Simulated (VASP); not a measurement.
# MgBe18 in VASP: further runs, part 2 of 2

VASP 6.6.1.

## 4. Single point, PBE

INCAR

```
SYSTEM = MgBe18
  PREC = Accurate
  ENCUT = 520
  EDIFF = 1E-6
  ISMEAR = 0
  SIGMA = 0.1
  LREAL = Auto
  LASPH = .True.
  NELM = 60
  ALGO = Normal
  ISIF = 2
  LWAVE = .False.
  LCHARG = .False.
  GGA = PE
  NBANDS = 34
```

KPOINTS

```
regular mesh
0
Gamma
  4 3 1
  0 0 0
```

POSCAR

```
MgBe18
1.0
    4.5800000000      0.0000000000      0.0000000000
    3.4350000000      5.9495950000      0.0000000000
    0.0000000000      0.0000000000     16.5884300000
Be Mg
18 1
Direct
    0.0000000000      0.0000000000      0.0602829804
    0.5000000000      0.0000000000      0.0602829804
    0.0000000420      0.3333332773      0.0602829804
    0.5000000420      0.3333332773      0.0602829804
   -0.0000000420      0.6666667227      0.0602829804
    0.4999999580      0.6666667227      0.0602829804
   -0.1662965029      0.2217414799      0.1689813925
    0.3341867212      0.2173778215      0.1684987066
   -0.1647587239      0.5573339026      0.1708087504
    0.3301965939      0.5595701892      0.1695462440
   -0.1672601499      0.8891509422      0.1713155495
    0.3332284085      0.8901720201      0.1715897164
   -0.0044065477      0.0003889340      0.2818966593
    0.4985703182     -0.0005976877      0.2824362523
    0.0043946821      0.3302347471      0.2756095061
    0.4874231133      0.3319965477      0.2701760203
   -0.0030872950      0.6666680673      0.2825779775
    0.4974117163      0.6649840872      0.2808107217
    0.6911132841      0.3426125644      0.4006294146
```

Potentials or basis: VASP PAW PBE potentials, release 64 (Be, Mg).

Started as:

```console
$ cat potpaw_PBE.64/Be/POTCAR potpaw_PBE.64/Mg/POTCAR > POTCAR
$ mpirun -np 1 vasp_std > vasp.out
```

OUTCAR:

```text
SYSTEM = MgBe18
   PREC = Accurate
   ENCUT = 520
   EDIFF = 1E-6
   ISMEAR = 0
   LREAL = Auto
   LASPH = .True.
   NELM = 60
   ISIF = 2
   GGA = PE

 ion  position               nearest neighbor table
   1  0.000  0.000  0.060-   7 2.23  11 2.27  12 2.27   5 2.29   3 2.29   6 2.29   4 2.29   2 2.29
                             2 2.29
   2  0.500  0.000  0.060-   8 2.21  11 2.27  12 2.27   6 2.29   4 2.29   3 2.29   5 2.29   1 2.29
                             1 2.29
   3  0.000  0.333  0.060-   8 2.23   7 2.24   9 2.27   1 2.29   2 2.29   4 2.29   4 2.29   6 2.29
                             5 2.29
   4  0.500  0.333  0.060-   7 2.24   8 2.24  10 2.26   2 2.29   1 2.29   3 2.29   3 2.29   5 2.29
                             6 2.29
   5  1.000  0.667  0.060-  10 2.24   9 2.25  11 2.27   1 2.29   2 2.29   6 2.29   6 2.29   4 2.29
                             3 2.29
   6  0.500  0.667  0.060-  10 2.24   9 2.26  12 2.28   2 2.29   1 2.29   5 2.29   5 2.29   3 2.29
                             4 2.29
   7  0.834  0.222  0.169-  16 2.17  15 2.21   1 2.23   3 2.24   4 2.24   8 2.28  12 2.28  11 2.29
                            13 2.29   8 2.30   9 2.31  10 2.31
   8  0.334  0.217  0.168-  16 2.12  15 2.21   2 2.21   3 2.23   4 2.24  12 2.25  11 2.27   7 2.28
                            14 2.29   7 2.30   9 2.31  10 2.34
   9  0.835  0.557  0.171-  15 2.20   5 2.25  17 2.26  18 2.26   6 2.26   3 2.27  11 2.27  10 2.27
[... 4 lines left out ...]
                             9 2.27  12 2.28   7 2.29  12 2.30
  12  0.333  0.890  0.172-   8 2.25  18 2.25  14 2.26   2 2.27  13 2.27   1 2.27   6 2.28  10 2.28
                             7 2.28  11 2.28   9 2.29  11 2.30
  13  0.996  0.000  0.282-  11 2.25  12 2.27  14 2.28  15 2.29  17 2.29   7 2.29  14 2.30  18 2.30
                            16 2.31  19 2.84
  14  0.499  0.999  0.282-  12 2.26  16 2.27  11 2.27  15 2.27  13 2.28  17 2.28   8 2.29  18 2.30
                            13 2.30
  15  0.004  0.330  0.276-   9 2.20   8 2.21   7 2.21  16 2.22  14 2.27  13 2.29  17 2.30  18 2.31
                            16 2.36  19 2.50
  16  0.487  0.332  0.270-   8 2.12  10 2.15   7 2.17  15 2.22  14 2.27  17 2.28  13 2.31  18 2.32
                            15 2.36  19 2.37
  17  0.997  0.667  0.283-   9 2.26  11 2.27  16 2.28  14 2.28  18 2.29  13 2.29  18 2.29  10 2.29
                            15 2.30
  18  0.497  0.665  0.281-  10 2.25  12 2.25   9 2.26  17 2.29  17 2.29  14 2.30  13 2.30  15 2.31
                            16 2.32  19 2.77
  19  0.691  0.343  0.401-  16 2.37  15 2.50  18 2.77  13 2.84

[... 188 lines left out ...]
  volume of cell :      452.02
 maximum number of plane-waves:     12191
 NGX is ok and might be reduce to    36
   NGX = 17   NGY = 25   NGZ = 61

 number of electron      38.0000000 magnetization

 Free energy of the ion-electron system (eV)
  ---------------------------------------------------
  ext. energy  EPLUGINS =         0.00000000
  ---------------------------------------------------
  free energy    TOTEN  =       -63.14556914 eV

  energy without entropy =      -63.11348779  energy(sigma->0) =      -63.12952846

 E-fermi :  -0.3341     XC(G=0):  -5.1940

 val. band max:       -0.3622773517   @ k =   0.5000   0.0000   0.0000
 cond. band min:      -0.2955560966   @ k =   0.5000   0.0000   0.0000
 fundamental gap:      0.0667212551
 Fermi energy:        -0.3340658890

 k-point     1 :       0.0000    0.0000    0.0000
  band No.  band energies     occupation
      1     -10.0059      2.00000
      2      -7.9199      2.00000
      3      -6.8593      2.00000
      4      -6.8430      2.00000
      5      -5.0720      2.00000
      6      -4.8024      2.00000
[... 227 lines left out ...]
     30       3.8396      0.00000
     31       4.0316      0.00000
 [bands above 31 left out]

------------------------ aborting loop because EDIFF is reached ----------------------------------------

  FORCE on cell =-STRESS in cart. coord.  units (eV):
  Direction    XX          YY          ZZ          XY          YZ          ZX
  --------------------------------------------------------------------------------------
  -------------------------------------------------------------------------------------
  Total      -11.1677598    -13.7329612      0.0384368      1.7489450      0.1164928      0.0671929
  in kB      -39.5838911    -48.6761937      0.1362384      6.1990989      0.4129064      0.2381637
  external PRESSURE =     -29.3746154 kB  Pullay stress =       0.0000000 kB

 VOLUME and BASIS-vectors are now :
 -----------------------------------------------------------------------------
  energy-cutoff  :      520.00
  volume of cell :      452.02
      direct lattice vectors                 reciprocal lattice vectors
     4.580000000  0.000000000  0.000000000     0.218340611 -0.126059001  0.000000000
     3.435000000  5.949595000  0.000000000     0.000000000  0.168078668  0.000000000
     0.000000000  0.000000000 16.588430000     0.000000000  0.000000000  0.060282980

 POSITION                                       TOTAL-FORCE (eV/Angst)
 -----------------------------------------------------------------------------------
      0.00000      0.00000      1.00000         0.001037     -0.046036      0.003702
      2.29000      0.00000      1.00000        -0.000529     -0.057671      0.016986
      1.14500      1.98320      1.00000        -0.003599      0.016629     -0.024129
      3.43500      1.98320      1.00000        -0.028665      0.044507     -0.034092
      6.87000      3.96640      1.00000         0.015180      0.011051      0.016602
      4.58000      3.96640      1.00000         0.002983      0.010019     -0.016099
[... 11 lines left out ...]
      4.56237      3.95639      4.65821         0.003497      0.006779     -0.000495
      4.34217      2.03841      6.64581         0.012726      0.020901      0.001369
 -----------------------------------------------------------------------------------
    total drift:                               -0.001208      0.000492     -0.001443

  FREE ENERGIE OF THE ION-ELECTRON SYSTEM (eV)
  ---------------------------------------------------
  free  energy   TOTEN  =       -63.1455691369 eV

  energy  without entropy=      -63.1134877856  energy(sigma->0) =      -63.12952846
```

OSZICAR:

```text
N       E                     dE             d eps       ncg     rms          rms(c)
DAV:   1     0.113582137754E+03    0.11358E+03   -0.12230E+04   476   0.820E+02
DAV:   2    -0.603923864109E+02   -0.17397E+03   -0.16560E+03   628   0.158E+02
DAV:   3    -0.715541593389E+02   -0.11162E+02   -0.10936E+02   608   0.378E+01
[... 12 lines left out ...]
DAV:  16    -0.631450203815E+02   -0.92434E-03   -0.42971E-04   536   0.641E-02    0.139E-02
DAV:  17    -0.631455029721E+02   -0.48259E-03   -0.18429E-04   588   0.324E-02    0.976E-03
DAV:  18    -0.631455522588E+02   -0.49287E-04   -0.37982E-05   506   0.155E-02    0.262E-03
DAV:  19    -0.631455682429E+02   -0.15984E-04   -0.67328E-06   512   0.694E-03    0.190E-03
DAV:  20    -0.631455691369E+02   -0.89393E-06   -0.19956E-06   440   0.357E-03
   1 F= -.63145569E+02 E0= -.63129528E+02  d E =-.320814E-01
```

Wall time 5.1 min (1 thread of Intel Xeon 8259CL, shared host); peak memory 0.53 GiB.

What came out:

* Free energy: -63.1456 eV
* Largest force: 0.063 eV/Å
* Band gap on the k mesh: zero (bands 19 and 20 overlap by 0.71 eV)

Forces on the atoms (eV/Å):
```
Be   0.001 -0.046  0.004
Be  -0.001 -0.058  0.017
Be  -0.004  0.017 -0.024
Be  -0.029  0.045 -0.034
Be   0.015  0.011  0.017
Be   0.003  0.010 -0.016
Be   0.018  0.009  0.002
Be  -0.016 -0.010 -0.005
Be  -0.006 -0.020 -0.002
Be   0.007  0.021  0.001
Be  -0.008  0.014 -0.003
Be   0.009 -0.013  0.002
Be  -0.003 -0.012  0.004
Be   0.001  0.007  0.003
Be  -0.002  0.000  0.007
Be   0.004  0.002  0.022
Be  -0.006 -0.005  0.005
Be   0.003  0.007  0.000
Mg   0.013  0.021  0.001
```

Levels at points of the mesh, in eV from the Fermi level:
| k point | band 17 | band 18 | band 19 | band 20 | band 21 | band 22 |
| --- | --- | --- | --- | --- | --- | --- |
| (0.00, 0.00, 0.00) | -1.27 | -0.27 | -0.26 | -0.22 | 1.25 | 1.58 |
| (0.50, 0.00, 0.00) | -0.45 | -0.22 | -0.03 | 0.04 | 0.68 | 0.71 |

Caveat: the k points lie up to 0.38 Å⁻¹ apart, too coarse for converged energies and pressures of a metal; there is no dipole correction, which matters where the two faces differ.

## 5. The runs side by side

```tsv
cell	gap on the mesh (eV)	largest force (eV/Å)
as given, atomic positions A	none	0.08
as given, atomic positions B	none	0.08
as given, atomic positions C	none	0.06
```

Alike in all rows: task single point; level PBE; potentials or basis VASP PAW PBE potentials, release 64 (Be, Mg); no spin polarisation; k mesh 4 × 3 × 1; cutoff (eV) 520; smearing gaussian 0.1 eV.

Caveats: all runs use coarse meshes; there is no dipole correction, which matters where the two faces differ.

Absolute energies hang on the potentials; compare differences alone.

The gap in the log of VASP goes by the Fermi energy; the results here count the filled bands.